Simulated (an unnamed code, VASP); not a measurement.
# Te2Pt (1T-PtTe2 5 layers, AA) in two plane-wave programs, part 2 of 2

One calculation is typed for both programs; each brings its own data sets. How far apart do they land? Of the first pair: The structure shown is the start of the unnamed-code relaxation below; VASP solves that cell, so the two are compared at the walk's first step.

VASP 6.6.1 and the unnamed code.

So far: Set-up; the unnamed code: relaxation, PBE with D3(BJ).

### Step 3. VASP: single point, PBE with D3(BJ), start cell, pair 1

Level of this step: PBE with D3(BJ); plane waves and PAW (Te, Pt) (VASP).

The same cell, functional, mesh and smearing now go to VASP, with its own data sets.

Lines of VASP's logs that name or quote its potential files are left out.

Input file INCAR:

```
SYSTEM = Te2Pt
PREC = Accurate
ENCUT = 400
EDIFF = 1E-06
NELM = 120
ISMEAR = -1
SIGMA = 0.05
LREAL = .FALSE.
ALGO = Normal
GGA = PE
IVDW = 12
NBANDS = 70
LASPH = .TRUE.
LORBIT = 11
LWAVE = .FALSE.
LCHARG = .FALSE.
ISIF = 2
LDIPOL = .TRUE.
IDIPOL = 3
DIPOL = 0.5 0.5 0.291
LVHAR = .TRUE.
GGA_COMPAT = .FALSE.
NELMDL = -8
KPAR = 4
```

Input file POSCAR:

```
Te2Pt
1.0
    4.0200000000      0.0000000000      0.0000000000
   -2.0100000000      3.4814220000      0.0000000000
    0.0000000000      0.0000000000     74.6832680000
Te Pt
10 5
Direct
    0.6666666667      0.3333333333      0.1205089136
    0.3333333333      0.6666666667      0.1532917185
    0.6666666667      0.3333333333      0.1974783226
    0.3333333333      0.6666666667      0.2302611275
    0.6666666667      0.3333333333      0.2744477316
    0.3333333333      0.6666666667      0.3072305232
    0.6666666667      0.3333333333      0.3514171272
    0.3333333333      0.6666666667      0.3841999321
    0.6666666667      0.3333333333      0.4283865362
    0.3333333333      0.6666666667      0.4611693412
    0.0000000000      0.0000000000      0.1369003161
    0.0000000000      0.0000000000      0.2138697184
    0.0000000000      0.0000000000      0.2908391274
    0.0000000000      0.0000000000      0.3678085364
    0.0000000000      0.0000000000      0.4447779387
```

Input file KPOINTS:

```
Automatic mesh
0
Gamma
9 9 1
0 0 0
```

The projector-augmented-wave data sets are Te and Pt (PBE family, release 64).

Started as:

```bash
> mpirun -np 4 vasp_std
```

Numbers of over 12 decimals in the logs are rounded to 6 here.

The log of the run:

```text
[banner, memory and clock lines left out]
running    4 mpi-ranks, on    1 nodes
 distrk:  each k-point on    1 cores,    4 groups
 distr:  one band on    1 cores,    1 groups

 POSCAR found type information on POSCAR TePt
 POSCAR found :  2 types and      15 ions
 LDA part: xc-table for (Slater+PW92), standard interpolation
|                                                                             |
|           W    W    AA    RRRRR   N    N  II  N    N   GGGG   !!!           |
|           W    W   A  A   R    R  NN   N  II  NN   N  G    G  !!!           |
|           W    W  A    A  R    R  N N  N  II  N N  N  G       !!!           |
|           W WW W  AAAAAA  RRRRR   N  N N  II  N  N N  G  GGG   !            |
|           WW  WW  A    A  R   R   N   NN  II  N   NN  G    G                |
|           W    W  A    A  R    R  N    N  II  N    N   GGGG   !!!           |
|                                                                             |
|     One of the lattice vectors is very long (>50 A), but AMIN is rather     |
|     large. This can spoil convergence since charge sloshing might occur     |
|     along the long lattice vector. If problems with convergence are         |
|     observed, try to decrease AMIN to a smaller value (e.g. 0.01).          |
|     Note: This warning only applies if the self-consistency cycle is        |
|     used.                                                                   |
|                                                                             |

 POSCAR, INCAR and KPOINTS ok, starting setup
 FFT: planning ... GRIDC
 FFT: planning ... GRID_SOFT
 FFT: planning ... GRID
 WAVECAR not read
 entering main loop
       N       E                     dE             d eps       ncg     rms          rms(c)
DAV:   1     0.759819837191E+03    0.75982E+03   -0.33067E+04  1728   0.970E+02
DAV:   2     0.228458439780E+02   -0.73697E+03   -0.70400E+03  2344   0.204E+02
DAV:   3    -0.652965040384E+02   -0.88142E+02   -0.85916E+02  2068   0.732E+01
DAV:   4    -0.682776183338E+02   -0.29811E+01   -0.29469E+01  2232   0.145E+01
DAV:   5    -0.683495555626E+02   -0.71937E-01   -0.71815E-01  2190   0.251E+00
DAV:   6    -0.683522025580E+02   -0.26470E-02   -0.26465E-02  2242   0.434E-01
DAV:   7    -0.683523056989E+02   -0.10314E-03   -0.10314E-03  2278   0.862E-02
DAV:   8    -0.683523105076E+02   -0.48087E-05   -0.48078E-05  2044   0.157E-02    0.317E+01
DAV:   9    -0.666412444309E+02    0.17111E+01   -0.11085E+01  1764   0.170E+01    0.235E+01
DAV:  10    -0.663052848898E+02    0.33596E+00   -0.43321E+00  1752   0.112E+01    0.767E+00
DAV:  11    -0.660541246976E+02    0.25116E+00   -0.63708E-01  1912   0.518E+00    0.262E+00
DAV:  12    -0.661946408653E+02   -0.14052E+00   -0.15726E+00  1942   0.582E+00    0.263E+00
DAV:  13    -0.659699202203E+02    0.22472E+00   -0.58700E-01  1950   0.394E+00    0.881E-01
DAV:  14    -0.659787302394E+02   -0.88100E-02   -0.89451E-02  1846   0.870E-01    0.887E-01
DAV:  15    -0.659783389368E+02    0.39130E-03   -0.22626E-03  2134   0.171E-01    0.773E-01
DAV:  16    -0.659770797573E+02    0.12592E-02   -0.18549E-03  2024   0.223E-01    0.438E-01
DAV:  17    -0.659767576322E+02    0.32213E-03   -0.23324E-03  1802   0.233E-01    0.151E-01
DAV:  18    -0.659766391721E+02    0.11846E-03   -0.57526E-04  1944   0.113E-01    0.777E-02
DAV:  19    -0.659766507848E+02   -0.11613E-04   -0.93905E-05  1816   0.269E-02    0.867E-02
DAV:  20    -0.659766577382E+02   -0.69534E-05   -0.34812E-06  1474   0.854E-03    0.793E-02
DAV:  21    -0.659766752953E+02   -0.17557E-04   -0.10015E-04  1912   0.544E-02    0.325E-02
DAV:  22    -0.659766766077E+02   -0.13124E-05   -0.14786E-05  1788   0.151E-02    0.319E-02
DAV:  23    -0.659766771868E+02   -0.57908E-06   -0.11015E-06  1120   0.357E-03
   1 F= -.73021630E+02 E0= -.73000057E+02  d E =-.431456E-01
```

OUTCAR, selected parts (step 3):

```text
ion  position               nearest neighbor table
   1  0.667  0.333  0.121-  11 2.62  11 2.62  11 2.62   2 3.37   2 3.37   2 3.37
   2  0.333  0.667  0.153-  11 2.62  11 2.62  11 2.62   1 3.37   1 3.37   1 3.37
   3  0.667  0.333  0.197-  12 2.62  12 2.62  12 2.62   4 3.37   4 3.37   4 3.37
   4  0.333  0.667  0.230-  12 2.62  12 2.62  12 2.62   3 3.37   3 3.37   3 3.37
   5  0.667  0.333  0.274-  13 2.62  13 2.62  13 2.62   6 3.37   6 3.37   6 3.37
   6  0.333  0.667  0.307-  13 2.62  13 2.62  13 2.62   5 3.37   5 3.37   5 3.37
   7  0.667  0.333  0.351-  14 2.62  14 2.62  14 2.62   8 3.37   8 3.37   8 3.37
   8  0.333  0.667  0.384-  14 2.62  14 2.62  14 2.62   7 3.37   7 3.37   7 3.37
   9  0.667  0.333  0.428-  15 2.62  15 2.62  15 2.62  10 3.37  10 3.37  10 3.37
  10  0.333  0.667  0.461-  15 2.62  15 2.62  15 2.62   9 3.37   9 3.37   9 3.37
  11  0.000  0.000  0.137-   2 2.62   1 2.62   2 2.62   2 2.62   1 2.62   1 2.62
  12  0.000  0.000  0.214-   3 2.62   3 2.62   3 2.62   4 2.62   4 2.62   4 2.62
  13  0.000  0.000  0.291-   6 2.62   5 2.62   6 2.62   5 2.62   5 2.62   6 2.62
  14  0.000  0.000  0.368-   8 2.62   8 2.62   8 2.62   7 2.62   7 2.62   7 2.62
  15  0.000  0.000  0.445-  10 2.62   9 2.62  10 2.62   9 2.62   9 2.62  10 2.62

  LATTYP: Found a hexagonal cell.
 ALAT       =     4.0200000000
 C/A-ratio  =    18.5779273632

 Subroutine GETGRP returns: Found 12 space group operations
 (whereof  6 operations were pure point group operations)

The static configuration has the point symmetry C_3v.
 The point group associated with its full space group is D_3d.

 Found     12 irreducible k-points:

   k-points           NKPTS =     12   k-points in BZ     NKDIM =     12   number of bands    NBANDS=     70

   dimension x,y,z NGX =    28 NGY =   28 NGZ =  490
   dimension x,y,z NGXF=    56 NGYF=   56 NGZF=  980

   ENCUT  =  400.0 eV  29.40 Ry    5.42 a.u.   6.56  6.56121.79*2*pi/ulx,y,z

   NELECT =     110.0000    total number of electrons

 k-points in reciprocal lattice and weights: Automatic mesh
   0.00000000  0.00000000  0.00000000       0.012
   0.11111111  0.00000000  0.00000000       0.074
   0.22222222  0.00000000  0.00000000       0.074
   0.33333333  0.00000000  0.00000000       0.074
   0.44444444  0.00000000  0.00000000       0.074
   0.11111111  0.11111111  0.00000000       0.074
   0.22222222  0.11111111  0.00000000       0.148
   0.33333333  0.11111111  0.00000000       0.148
   0.44444444  0.11111111  0.00000000       0.074
   0.22222222  0.22222222  0.00000000       0.074
   0.33333333  0.22222222  0.00000000       0.148
   0.33333333  0.33333333  0.00000000       0.025

 dipolmoment           0.000000      0.000000     -0.000001 electrons x Angstroem

 average (electrostatic) potential at core
       1 -94.8808       2 -94.9636       3 -95.0467       4 -95.0579       5 -95.0709
       6 -95.0709       7 -95.0579       8 -95.0467       9 -94.9636      10 -94.8808
      11 -74.9151      12 -74.9900      13 -74.9941      14 -74.9900      15 -74.9151

 E-fermi :   0.4317

 k-point     1 :       0.0000    0.0000    0.0000
  band No.  band energies     occupation
    ...
     51      -0.4517      2.00000
     52      -0.4517      2.00000
     53      -0.3782      2.00000
     54       0.0705      1.99854
     55       0.3613      1.60656
     56       1.9981      0.00000
     57       1.9981      0.00000
     58       2.1005      0.00000
     59       2.1005      0.00000
     60       2.2175      0.00000
    ...

 k-point     2 :       0.1111    0.0000    0.0000
  band No.  band energies     occupation
    ...
     50      -0.6219      2.00000
     51      -0.6158      2.00000
     52      -0.3176      2.00000
     53       0.0103      1.99956
     54       0.3337      1.75283
     55       0.5616      0.13853
     56       1.1424      0.00000
     57       1.2510      0.00000
     58       1.4027      0.00000
     59       1.5486      0.00000
    ...

 k-point     3 :       0.2222    0.0000    0.0000
  band No.  band energies     occupation
    ...
     52      -0.5575      2.00000
     53      -0.3237      2.00000
     54      -0.0423      1.99985
     55       0.2656      1.93028
     56       0.4326      0.99096
     57       0.6577      0.02154
     58       0.8064      0.00111
     59       1.0573      0.00001
     60       1.2332      0.00000
     61       1.6299      0.00000
    ...

 Edisp (eV)   -7.04495

  Total      17.89401    17.89401    17.30204     0.00000     0.00000     0.00000
  in kB      27.42914    27.42914    26.52172     0.00000     0.00000     0.00000
  external pressure =       27.13 kB  Pullay stress =        0.00 kB

  energy-cutoff  :      400.00
  volume of cell :     1045.22
      direct lattice vectors                 reciprocal lattice vectors
     4.020000000  0.000000000  0.000000000     0.248756219  0.143619475  0.000000000
    -2.010000000  3.481422000  0.000000000     0.000000000  0.287238950  0.000000000
     0.000000000  0.000000000 74.683268000     0.000000000  0.000000000  0.013389880

 POSITION                                       TOTAL-FORCE (eV/Angst)
 -----------------------------------------------------------------------------------
      2.01000      1.16047      9.00000        -0.000000     -0.000000     -1.956671
     -0.00000      2.32095     11.44833        -0.000000     -0.000000      1.996181
      2.01000      1.16047     14.74833        -0.000000     -0.000000     -2.035714
     -0.00000      2.32095     17.19665        -0.000000      0.000000      2.051304
      2.01000      1.16047     20.49665         0.000000      0.000000     -2.063576
     -0.00000      2.32095     22.94498        -0.000000      0.000000      2.063576
      2.01000      1.16047     26.24498         0.000000     -0.000000     -2.051304
     -0.00000      2.32095     28.69331         0.000000     -0.000000      2.035714
      2.01000      1.16047     31.99331        -0.000000     -0.000000     -1.996181
     -0.00000      2.32095     34.44163         0.000000      0.000000      1.956671
      0.00000      0.00000     10.22416         0.000000      0.000000      0.259298
      0.00000      0.00000     15.97249         0.000000      0.000000      0.020642
      0.00000      0.00000     21.72082        -0.000000      0.000000      0.000000
      0.00000      0.00000     27.46914        -0.000000      0.000000     -0.020642
      0.00000      0.00000     33.21747        -0.000000      0.000000     -0.259298
 -----------------------------------------------------------------------------------
    total drift:                                0.000000      0.000000     -0.000005

  FREE ENERGIE OF THE ION-ELECTRON SYSTEM (eV)
  ---------------------------------------------------
  free  energy   TOTEN  =       -73.0216296170 eV

  energy  without entropy=      -72.9784839808  energy(sigma->0) =      -73.00005680

 vacuum level on the upper side and lower side of the slab         4.646         4.646

 total charge
# of ion       s       p       d       tot
------------------------------------------
    1        1.388   1.932   0.071   3.391
    2        1.391   1.920   0.075   3.386
    3        1.393   1.916   0.075   3.384
    4        1.393   1.915   0.075   3.384
    5        1.394   1.914   0.076   3.383
    6        1.394   1.914   0.076   3.383
    7        1.393   1.915   0.075   3.384
    8        1.393   1.916   0.075   3.384
    9        1.391   1.920   0.075   3.386
   10        1.388   1.932   0.071   3.391
   11        0.708   0.761   8.125   9.594
   12        0.709   0.759   8.131   9.599
   13        0.709   0.758   8.133   9.600
   14        0.709   0.759   8.131   9.599
   15        0.708   0.761   8.125   9.594
--------------------------------------------------
tot         17.461  22.990  41.391  81.842

[... 3 further parts left out ...]
```

### Step 4. Differences

Known differences besides the potentials themselves: the unnamed code cuts the interaction across the vacuum, VASP repeats the sheet with a dipole correction (LDIPOL); the data sets hold 250 valence electrons in the unnamed code (on its PAW soft_1 files) and 110 in VASP; the cutoff is 420 eV in the unnamed code and 400 eV in VASP. Total energies have different zeros and are not compared.

Forces on 9 of the 15 atoms, those with the largest forces and the largest differences (eV/Å; atoms numbered as in POSCAR):

| atom | unnamed code x, y, z | VASP x, y, z |
| --- | --- | --- |
| Te2 | 0.000, 0.000, 2.012 | 0.000, 0.000, 1.996 |
| Te3 | 0.000, 0.000, -2.051 | 0.000, 0.000, -2.036 |
| Te4 | 0.000, 0.000, 2.066 | 0.000, 0.000, 2.051 |
| Te5 | 0.000, 0.000, -2.078 | 0.000, 0.000, -2.064 |
| Te6 | 0.000, 0.000, 2.078 | 0.000, 0.000, 2.064 |
| Te7 | 0.000, 0.000, -2.066 | 0.000, 0.000, -2.051 |
| Te8 | 0.000, 0.000, 2.051 | 0.000, 0.000, 2.036 |
| Te9 | 0.000, 0.000, -2.012 | 0.000, 0.000, -1.996 |
| Te10 | 0.000, 0.000, 1.972 | 0.000, 0.000, 1.957 |

The forces differ by 7.2 meV/Å r.m.s., which is 0.8 % of the r.m.s. force of 0.954 eV/Å (both taken over all components). VASP's last cycles still show a density residual of 3e-03, so its state may not be settled. Where the cell holds vacuum, a pressure given here is an average over it and none of the material.

### Step 5. The unnamed code: relaxation, PBE with D3(BJ)

This run makes the geometry at which the two programs are then compared.

The structure compared here is the end of the unnamed-code relaxation.

This is the run of step 2 again, met here at its other cell.

### Step 6. VASP: single point, PBE with D3(BJ), relaxed cell, pair 2

The same cell, functional, mesh and smearing now go to VASP, with its own data sets.

INCAR is that of step 3.

Input file POSCAR:

```
Te2Pt
1.0
    4.0361825079      0.0000000000      0.0000000000
   -2.0180912539      3.4954365861      0.0000000000
    0.0000000000      0.0000000000     74.6832677650
Te Pt
10 5
Direct
    0.6666666667      0.3333333333      0.1352477944
    0.3333333333      0.6666666667      0.1719424884
    0.6666666667      0.3333333333      0.2040988335
    0.3333333333      0.6666666667      0.2407550326
    0.6666666667      0.3333333333      0.2724951084
    0.3333333333      0.6666666667      0.3091831601
    0.6666666667      0.3333333333      0.3409232359
    0.3333333333      0.6666666667      0.3775794350
    0.6666666667      0.3333333333      0.4097357801
    0.3333333333      0.6666666667      0.4464304741
    0.0000000000      0.0000000000      0.1538894296
    0.0000000000      0.0000000000      0.2223727406
    0.0000000000      0.0000000000      0.2908391343
    0.0000000000      0.0000000000      0.3593055279
    0.0000000000      0.0000000000      0.4277888390
```

KPOINTS is that of step 3.

Started as:

```bash
> mpirun -np 4 vasp_std
```

The log of the run:

```text
[banner, memory and clock lines left out]
running    4 mpi-ranks, on    1 nodes
[...]
LDA part: xc-table for (Slater+PW92), standard interpolation
 [... a notice as in an earlier step ...]

 POSCAR, INCAR and KPOINTS ok, starting setup
[...]
entering main loop
       N       E                     dE             d eps       ncg     rms          rms(c)
DAV:   1     0.757504488396E+03    0.75750E+03   -0.32881E+04  1728   0.969E+02
DAV:   2     0.244600285336E+02   -0.73304E+03   -0.69559E+03  2348   0.201E+02
DAV:   3    -0.662344309607E+02   -0.90694E+02   -0.87950E+02  2066   0.737E+01
DAV:   4    -0.694354309256E+02   -0.32010E+01   -0.31584E+01  2320   0.149E+01
[...]
DAV:  41    -0.675425143489E+02   -0.11223E-05   -0.58341E-08  1004   0.121E-03    0.132E-03
DAV:  42    -0.675425154572E+02   -0.11083E-05   -0.70628E-08  1104   0.721E-04    0.142E-03
DAV:  43    -0.675425157756E+02   -0.31846E-06   -0.12402E-08   990   0.433E-04
   1 F= -.75311230E+02 E0= -.75289856E+02  d E =-.427476E-01
```

From OUTCAR (step 6):

```text
 Edisp (eV)   -7.76871

  Total      -0.54562    -0.54562    -0.44958    -0.00000     0.00000     0.00000
  in kB      -0.82967    -0.82967    -0.68364    -0.00000     0.00000     0.00000
  external pressure =       -0.78 kB  Pullay stress =        0.00 kB

 POSITION                                       TOTAL-FORCE (eV/Angst)
 -----------------------------------------------------------------------------------
      2.01809      1.16515     10.10075        -0.000000     -0.000000      0.016075
     -0.00000      2.33029     12.84123         0.000000     -0.000000     -0.005916
      2.01809      1.16515     15.24277        -0.000000      0.000000      0.008117
     -0.00000      2.33029     17.98037         0.000000      0.000000     -0.002339
      2.01809      1.16515     20.35083        -0.000000      0.000000      0.003979
     -0.00000      2.33029     23.09081         0.000000     -0.000000     -0.003979
      2.01809      1.16515     25.46126        -0.000000     -0.000000      0.002339
     -0.00000      2.33029     28.19887         0.000000     -0.000000     -0.008117
      2.01809      1.16515     30.60041        -0.000000     -0.000000      0.005916
     -0.00000      2.33029     33.34089         0.000000      0.000000     -0.016075
      0.00000      0.00000     11.49297         0.000000      0.000000      0.000342
      0.00000      0.00000     16.60752        -0.000000     -0.000000     -0.003983
      0.00000      0.00000     21.72082         0.000000     -0.000000     -0.000000
      0.00000      0.00000     26.83411         0.000000     -0.000000      0.003983
      0.00000      0.00000     31.94867         0.000000     -0.000000     -0.000342
 -----------------------------------------------------------------------------------
    total drift:                               -0.000000      0.000000      0.000104

  FREE ENERGIE OF THE ION-ELECTRON SYSTEM (eV)
  ---------------------------------------------------
  free  energy   TOTEN  =       -75.3112296290 eV

  energy  without entropy=      -75.2684819836  energy(sigma->0) =      -75.28985581

[... 1 part as in an earlier step ...]

[... 2 further parts left out ...]
[key lines of the parts left out:]
E-fermi :   0.1343
```

### Step 7. Comparison

What differs besides the data sets and the points named for the pairs above, as far as they apply: the data sets hold 250 valence electrons in the unnamed code (on its PAW soft_1 files) and 110 in VASP. Total energies have different zeros and are not compared.

The largest component of a force difference here is 16 meV/Å. Where the cell holds vacuum, a pressure given here is an average over it and none of the material.

### Step 8. Results

| Item | Value |
| --- | --- |
| r.m.s. force difference (single point, PBE with D3(BJ), start cell, pair 1) | 0.75 % of the r.m.s. force |
| r.m.s. force difference (single point, PBE with D3(BJ), relaxed cell, pair 2) | 4.3 meV/Å |

The r.m.s. force difference is 4.3 meV/Å (single point, PBE with D3(BJ), relaxed cell, pair 2), within the 12 meV/Å picked in this series as the mark of a large difference. The data sets hold unlike numbers of valence electrons (250 in the unnamed code and 110 in VASP), so part of the differences may come from the potentials. How closely two codes agree says nothing of how well the functional describes the real material.

[Lines on the potential files, build, host, timing and source positions are cut from VASP's logs without a mark.]

[Logs are printed without paths, hosts, clocks, repeated set-up lines and the standing remarks that a program may print on its own settings, such as how far it seeks lower states.]

[Hosts, paths, dates, database ids (printed as entryN), source tags and the programs' standing remarks are cut or masked in the printed files.]

[VASP runs that did not converge can be left out without a line of their own.]
